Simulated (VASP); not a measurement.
OSZICAR of a VASP run on Ag2O (cuprite):

### OSZICAR
```
       N       E                     dE             d eps       ncg     rms          rms(c)
DAV:   1     0.312546866693E+03    0.31255E+03   -0.29651E+04  1320   0.168E+03
DAV:   2    -0.956060157895E+02   -0.40815E+03   -0.39538E+03  1444   0.376E+02
DAV:   3    -0.119429057933E+03   -0.23823E+02   -0.23509E+02  1530   0.898E+01
DAV:   4    -0.119733933851E+03   -0.30488E+00   -0.30442E+00  1385   0.108E+01
DAV:   5    -0.119737295663E+03   -0.33618E-02   -0.33605E-02  1565   0.109E+00    0.226E+01
DAV:   6    -0.101024272251E+03    0.18713E+02   -0.33245E+01  1585   0.515E+01    0.177E+01
DAV:   7    -0.979734411786E+02    0.30508E+01   -0.27812E+00  1325   0.138E+01    0.105E+01
DAV:   8    -0.100117784731E+03   -0.21443E+01   -0.22223E+00  1328   0.127E+01    0.278E+00
DAV:   9    -0.983205971756E+02    0.17972E+01   -0.95192E-01  1323   0.748E+00    0.946E-01
DAV:  10    -0.983091609293E+02    0.11436E-01   -0.71259E-02  1589   0.225E+00    0.430E-01
DAV:  11    -0.982468849221E+02    0.62276E-01   -0.43107E-02  1324   0.142E+00    0.338E-01
DAV:  12    -0.982959144440E+02   -0.49030E-01   -0.27729E-02  1346   0.130E+00    0.846E-02
DAV:  13    -0.983203014882E+02   -0.24387E-01   -0.18187E-02  1321   0.110E+00    0.192E-01
DAV:  14    -0.983215710067E+02   -0.12695E-02   -0.11431E-03  1339   0.235E-01    0.761E-02
DAV:  15    -0.983216868729E+02   -0.11587E-03   -0.11083E-04  1381   0.646E-02    0.556E-02
DAV:  16    -0.983225471610E+02   -0.86029E-03   -0.51891E-04  1389   0.135E-01    0.244E-02
DAV:  17    -0.983226148088E+02   -0.67648E-04   -0.34659E-05  1337   0.470E-02    0.179E-02
DAV:  18    -0.983226136804E+02    0.11284E-05   -0.26694E-07   984   0.355E-03    0.192E-02
DAV:  19    -0.983226175672E+02   -0.38868E-05   -0.98044E-06  1380   0.230E-02    0.840E-03
DAV:  20    -0.983226230624E+02   -0.54952E-05   -0.14145E-06   842   0.838E-03    0.533E-03
DAV:  21    -0.983226242238E+02   -0.11614E-05   -0.35198E-07   666   0.468E-03    0.313E-03
DAV:  22    -0.983226244208E+02   -0.19707E-06   -0.13767E-07   663   0.285E-03
   1 F= -.98322624E+02 E0= -.98322825E+02  d E =-.983226E+02
       N       E                     dE             d eps       ncg     rms          rms(c)
DAV:   1    -0.997397313670E+02   -0.14171E+01   -0.24282E+01  1387   0.392E+01    0.886E+00
DAV:   2    -0.983688066363E+02    0.13709E+01   -0.58985E+00  1515   0.156E+01    0.372E+00
DAV:   3    -0.983424024546E+02    0.26404E-01   -0.13508E-01  1656   0.337E+00    0.260E+00
DAV:   4    -0.983217382940E+02    0.20664E-01   -0.46996E-02  1332   0.145E+00    0.128E+00
DAV:   5    -0.983188812866E+02    0.28570E-02   -0.34025E-02  1322   0.139E+00    0.249E-01
DAV:   6    -0.983454224009E+02   -0.26541E-01   -0.87636E-03  1324   0.754E-01    0.106E-01
DAV:   7    -0.983452410593E+02    0.18134E-03   -0.62946E-04  1417   0.189E-01    0.388E-02
DAV:   8    -0.983454756996E+02   -0.23464E-03   -0.57826E-04  1326   0.148E-01    0.295E-02
DAV:   9    -0.983455829322E+02   -0.10723E-03   -0.77338E-05  1324   0.575E-02    0.264E-03
DAV:  10    -0.983456058831E+02   -0.22951E-04   -0.93416E-06  1316   0.247E-02    0.221E-03
DAV:  11    -0.983456069776E+02   -0.10945E-05   -0.37014E-07   715   0.561E-03    0.107E-03
DAV:  12    -0.983456062624E+02    0.71523E-06   -0.27250E-07   666   0.354E-03
   2 F= -.98345606E+02 E0= -.98345843E+02  d E =-.229818E-01
       N       E                     dE             d eps       ncg     rms          rms(c)
DAV:   1    -0.984692870706E+02   -0.12368E+00   -0.20373E+00  1418   0.112E+01    0.245E+00
DAV:   2    -0.983512048637E+02    0.11808E+00   -0.52835E-01  1526   0.481E+00    0.951E-01
DAV:   3    -0.983492896754E+02    0.19152E-02   -0.79170E-03  1506   0.754E-01    0.632E-01
DAV:   4    -0.983474059912E+02    0.18837E-02   -0.41134E-03  1330   0.431E-01    0.268E-01
DAV:   5    -0.983486071699E+02   -0.12012E-02   -0.28348E-03  1322   0.371E-01    0.633E-02
DAV:   6    -0.983493533709E+02   -0.74620E-03   -0.10706E-04  1361   0.797E-02    0.466E-02
DAV:   7    -0.983498661587E+02   -0.51279E-03   -0.42051E-04  1333   0.118E-01    0.225E-02
DAV:   8    -0.983498377857E+02    0.28373E-04   -0.94157E-06  1399   0.263E-02    0.181E-02
DAV:   9    -0.983498545948E+02   -0.16809E-04   -0.38336E-05  1340   0.373E-02    0.636E-03
DAV:  10    -0.983498634520E+02   -0.88572E-05   -0.50234E-06  1307   0.182E-02    0.322E-03
DAV:  11    -0.983498643229E+02   -0.87087E-06   -0.19034E-07   663   0.380E-03
   3 F= -.98349864E+02 E0= -.98350090E+02  d E =-.272399E-01
```

Question: Which electronic solver shows in the log?

Answer: It is blocked Davidson (ALGO = Normal, or the opening steps of other solvers). The INCAR had ALGO = Normal.

Question: Can the final energy be trusted as converged?

Answer: The calculation finished and met its thresholds. It stopped with EDIFF = 1E-6, NELM = 100, NSW = 60 and EDIFFG = -0.02 after 3 ionic steps (r2SCAN meta-GGA, plane waves, VASP's PBE PAW potentials (set 64)). Energy and stress use the plane-wave basis of the starting cell.

The compound is Ag2O in the cuprite structure. This run relaxes it. Symmetry was kept, so distortions that lower it aren't found. The start is the result of an earlier pass.
